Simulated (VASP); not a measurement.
Output of a VASP run:

**OUTCAR**
```
 ion  position               nearest neighbor table
   1  0.250  0.250  0.250-   3 2.33   3 2.33   3 2.33   3 2.33
   2  0.750  0.750  0.750-   3 2.33   3 2.33   3 2.33   3 2.33
   3  0.000  0.000  0.000-   1 2.33   2 2.33   2 2.33   2 2.33   2 2.33   1 2.33   1 2.33   1 2.33
  LATTYP: Found a face centered cubic cell.
 ALAT       =     5.3782804480
 Subroutine PRICEL returns:
 Original cell was already a primitive cell.
 Subroutine GETGRP returns: Found 48 space group operations
The static configuration has the point symmetry O_h .
The dynamic configuration has the point symmetry O_h .
 Subroutine INISYM returns: Found 48 space group operations
 Subroutine IBZKPT returns following result:
 Found     20 irreducible k-points:

 Following reciprocal coordinates:
            Coordinates               Weight
  0.000000  0.000000  0.000000      1.000000
  0.142857  0.000000  0.000000      8.000000
  0.285714  0.000000  0.000000      8.000000
  0.428571  0.000000  0.000000      8.000000
  0.142857  0.142857  0.000000      6.000000
  0.285714  0.142857  0.000000     24.000000
  0.428571  0.142857  0.000000     24.000000
 -0.428571  0.142857  0.000000     24.000000
 -0.285714  0.142857  0.000000     24.000000
 -0.142857  0.142857  0.000000     12.000000
  0.285714  0.285714  0.000000      6.000000
  0.428571  0.285714  0.000000     24.000000
 -0.428571  0.285714  0.000000     24.000000
 -0.285714  0.285714  0.000000     12.000000
  0.428571  0.428571  0.000000      6.000000
 -0.428571  0.428571  0.000000     12.000000
  0.428571  0.285714  0.142857     24.000000
 -0.428571  0.285714  0.142857     48.000000
 -0.428571  0.428571  0.142857     24.000000
 -0.285714  0.428571  0.142857     24.000000
   k-points           NKPTS =     20   k-points in BZ     NKDIM =     20   number of bands    NBANDS=     10
   number of dos      NEDOS =    301   number of ions     NIONS =      3
   total plane-waves  NPLWV =  32768
   dimension x,y,z NGX =    32 NGY =   32 NGZ =   32
   dimension x,y,z NGXF=    64 NGYF=   64 NGZF=   64
   ions per type =               2   1
   PREC   = accura    normal or accurate (medium, high low for compatibility)
   ISTART =      0    job   : 0-new  1-cont  2-samecut
   ICHARG =      2    charge: 1-file 2-atom 10-const
   ISPIN  =      1    spin polarized calculation?
   LNONCOLLINEAR =      F non collinear calculations
   LSORBIT =      F    spin-orbit coupling
   INIWAV =      1    electr: 0-lowe 1-rand  2-diag
   ENCUT  =  620.0 eV  45.57 Ry    6.75 a.u.   7.72  7.72  7.72*2*pi/ulx,y,z
   NELM   =    100;   NELMIN=  2; NELMDL= -5     # of ELM steps
   EDIFF  = 0.1E-05   stopping-criterion for ELM
   LREAL  =      F    real-space projection
   NLSPLINE    = F    spline interpolate recip. space projectors
   LMAXMIX     =    2 max onsite mixed and CHGCAR
   VOSKOWN=      0    Vosko Wilk Nusair interpolation
   EDIFFG = -.2E-01   stopping-criterion for IOM
   NSW    =     40    number of steps for IOM
   NBLOCK =      1;   KBLOCK =     40    inner block; outer block
   IBRION =      2    ionic relax: 0-MD 1-quasi-New 2-CG
   NFREE  =      1    steps in history (QN), initial steepest desc. (CG)
   ISIF   =      3    stress and relaxation
   ISYM   =      2    0-nonsym 1-usesym 2-fastsym
   TEIN   =    0.0    initial temperature
   TEBEG  =    0.0;   TEEND  =   0.0 temperature during run
   SMASS  =  -3.00    Nose mass-parameter (am)
   PSTRESS=  100.0 pullay stress
   NELECT =      12.0000    total number of electrons
   EFERMI =   0.00;   METHOD = LEGACY
   ISMEAR =     0;   SIGMA  =   0.05  broadening in eV -4-tet -1-fermi 0-gaus
   IALGO  =     38    algorithm
   LDIAG  =      T    sub-space diagonalisation (order eigenvalues)
   IMIX   =      4    mixing-type and parameters
     AMIX     =   0.40;   BMIX     =  1.00
     AMIX_MAG =   1.60;   BMIX_MAG =  1.00
     AMIN     =   0.10
   GGA     = PE    functional components
   VOSKOWN =     0    Vosko Wilk Nusair interpolation
   LHFCALC =     F    Hartree Fock is set to
...
```

**OSZICAR**
```
       N       E                     dE             d eps       ncg     rms          rms(c)
DAV:   1     0.471095288026E+02    0.47110E+02   -0.61715E+03   400   0.134E+03
DAV:   2    -0.540975881728E+01   -0.52519E+02   -0.49970E+02   480   0.228E+02
DAV:   3    -0.116246276667E+02   -0.62149E+01   -0.61899E+01   664   0.622E+01
DAV:   4    -0.120767955909E+02   -0.45217E+00   -0.45144E+00   604   0.156E+01
DAV:   5    -0.120817972005E+02   -0.50016E-02   -0.49988E-02   598   0.188E+00    0.433E+00
DAV:   6    -0.117969298521E+02    0.28487E+00   -0.57949E-01   418   0.363E+00    0.338E+00
DAV:   7    -0.117785176995E+02    0.18412E-01   -0.21173E-01   590   0.236E+00    0.202E+00
DAV:   8    -0.117874934541E+02   -0.89758E-02   -0.30665E-02   506   0.127E+00    0.617E-01
DAV:   9    -0.117868116576E+02    0.68180E-03   -0.21897E-03   510   0.269E-01    0.172E-01
DAV:  10    -0.117872069932E+02   -0.39534E-03   -0.75087E-04   448   0.191E-01    0.935E-02
DAV:  11    -0.117872042797E+02    0.27135E-05   -0.32955E-05   582   0.479E-02    0.219E-02
DAV:  12    -0.117872075096E+02   -0.32300E-05   -0.65638E-06   436   0.187E-02    0.826E-03
DAV:  13    -0.117872073505E+02    0.15918E-06   -0.18592E-07   326   0.478E-03
   1 F= -.93597044E+01 E0= -.93597044E+01  d E =-.935970E+01
```

### OUTCAR
```
------------------------ aborting loop because EDIFF is reached ----------------------------------------
  FORCE on cell =-STRESS in cart. coord.  units (eV):
  Direction    XX          YY          ZZ          XY          YZ          ZX
  --------------------------------------------------------------------------------------
  Total        2.4329612      2.4329612      2.4329612      0.0000000      0.0000000      0.0000000
  in kB      100.2248535    100.2248535    100.2248535      0.0000000      0.0000000      0.0000000
  external PRESSURE =       0.2248535 kB  Pullay stress =     100.0000000 kB
  volume of cell :       38.89
      direct lattice vectors                 reciprocal lattice vectors
     0.000000000  2.689140224  2.689140224    -0.185933034  0.185933034  0.185933034
     2.689140224  0.000000000  2.689140224     0.185933034 -0.185933034  0.185933034
     2.689140224  2.689140224  0.000000000     0.185933034  0.185933034 -0.185933034
 POSITION                                       TOTAL-FORCE (eV/Angst)
 -----------------------------------------------------------------------------------
      1.34457      1.34457      1.34457         0.000000     -0.000000      0.000000
      4.03371      4.03371      4.03371        -0.000000      0.000000     -0.000000
      0.00000      0.00000      0.00000        -0.000000      0.000000     -0.000000
 -----------------------------------------------------------------------------------
    total drift:                                0.000000     -0.000000      0.000000
  FREE ENERGIE OF THE ION-ELECTRON SYSTEM (eV)
  ---------------------------------------------------
  free  energy   TOTEN  =       -11.7872073505 eV

  energy  without entropy=      -11.7872073505  energy(sigma->0) =      -11.78720735
  enthalpy is  TOTEN    =        -9.3597044361 eV   P V=        2.4275029144

 reached required accuracy - stopping structural energy minimisation
```
(Selected blocks of OUTCAR.)

### POSCAR
```
Li2S
1
    0.0000000000     2.6891402240     2.6891402240
    2.6891402240     0.0000000000     2.6891402240
    2.6891402240     2.6891402240    -0.0000000000
Li S
2 1
Direct
  0.2500000000   0.2500000000   0.2500000000
  0.7500000000   0.7500000000   0.7500000000
  0.0000000000   0.0000000000   0.0000000000
```

Task: Reconstruct the remaining input files.

Result: One answer among several that fit: the input of the run itself, PBE GGA, plane waves, VASP's PBE PAW potentials (set 64).

### INCAR
```
ALGO  =  Normal
EDIFF  =  1E-6
EDIFFG  =  -0.02
ENCUT  =  620
GGA  =  PE
IBRION  =  2
ISIF  =  3
ISMEAR  =  0
LASPH  =  .TRUE.
LCHARG  =  .FALSE.
LREAL  =  .FALSE.
LWAVE  =  .FALSE.
NELM  =  100
NSW  =  40
PREC  =  Accurate
PSTRESS  =  100
SIGMA  =  0.05
SYSTEM  =  Li2S
```

KPOINTS:
```
Automatic mesh
0
Gamma
7 7 7
0 0 0
```

POTCAR, in this order: Li_sv S (PBE.64 set). Program: vasp_std.

The compound is Li2S in the antifluorite structure. It was relaxed first under an external pressure of 10 GPa.
